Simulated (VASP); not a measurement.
An input for the unnamed code (written as the equivalent of a VASP run, and not itself run):

Unnamed-code input:
```yaml
crystal:
  lattice:
    - [1.6122510, -2.7924962, 0.0000000]
    - [1.6122510, 2.7924962, 0.0000000]
    - [0.0000000, 0.0000000, 5.5342369]
  atoms:
    - { symbol: Mn, position: [0.0000000, 0.0000000, 0.5000000], spin: 2.9 }
    - { symbol: Mn, position: [0.0000000, 0.0000000, 0.0000000], spin: 2.9 }
    - { symbol: As, position: [0.3333330, 0.6666670, 0.2500000], spin: -0.1 }
    - { symbol: As, position: [0.6666670, 0.3333330, 0.7500000], spin: -0.1 }
kpoints:
  mp_grid: { grid: [11, 11, 6] }
hamiltonian:
  xc: pbe
  pseudopotentials: { kind: paw }
magnetization: { spin_polarized: true }
scf:
  occupations: { method: methfessel_paxton, width: 0.1 }
  max_iter: 100
relax:
  max_steps: 40
  f_tol: 0.02
  cell: { p_target: 45 }
output: { forces: true, stress: true, eigenvalues: true }
```

Question: Write the VASP files for the same calculation (PBE).

Answer: One answer among several that fit: 
File POSCAR:
```
MnAs
1
    1.6122510227    -2.7924961824     0.0000000000
    1.6122510227     2.7924961824     0.0000000000
    0.0000000000     0.0000000000     5.5342368753
Mn As
2 2
Direct
  0.0000000000   0.0000000000   0.5000000000
  0.0000000000   0.0000000000   0.0000000000
  0.3333330000   0.6666670000   0.2500000000
  0.6666670000   0.3333330000   0.7500000000
```

### KPOINTS
```
Automatic
0
G
  11 11 6
0 0 0
```

INCAR:
```
ALGO=Normal
EDIFF=1E-6
EDIFFG=-0.02
ENCUT=500
GGA=PE
IBRION=2
ISIF=3
ISMEAR=1
ISPIN=2
LASPH=.TRUE.
LCHARG=.FALSE.
LMAXMIX=4
LORBIT=10
LREAL=.FALSE.
LWAVE=.FALSE.
MAGMOM=2*2.9 2*-0.1
NELM=100
NSW=40
PREC=Accurate
PSTRESS=450
SIGMA=0.1
SYSTEM=MnAs
```

POTCAR, in this order: Mn_pv As (PBE.64 set). Program: vasp_std.

The two are equivalent in intent, not identical: each code has its own PAW files, so the cut-off isn't converted (ENCUT is set for VASP's; basis.ecutwfc is left out, and the unnamed code then takes the one that its files recommend); the unnamed code stops its SCF on the density residual and VASP on the energy change (EDIFF).

The compound is MnAs in the NiAs type structure. This run relaxes it under an external pressure of 45 GPa. Symmetry was kept, so distortions that lower it aren't found.
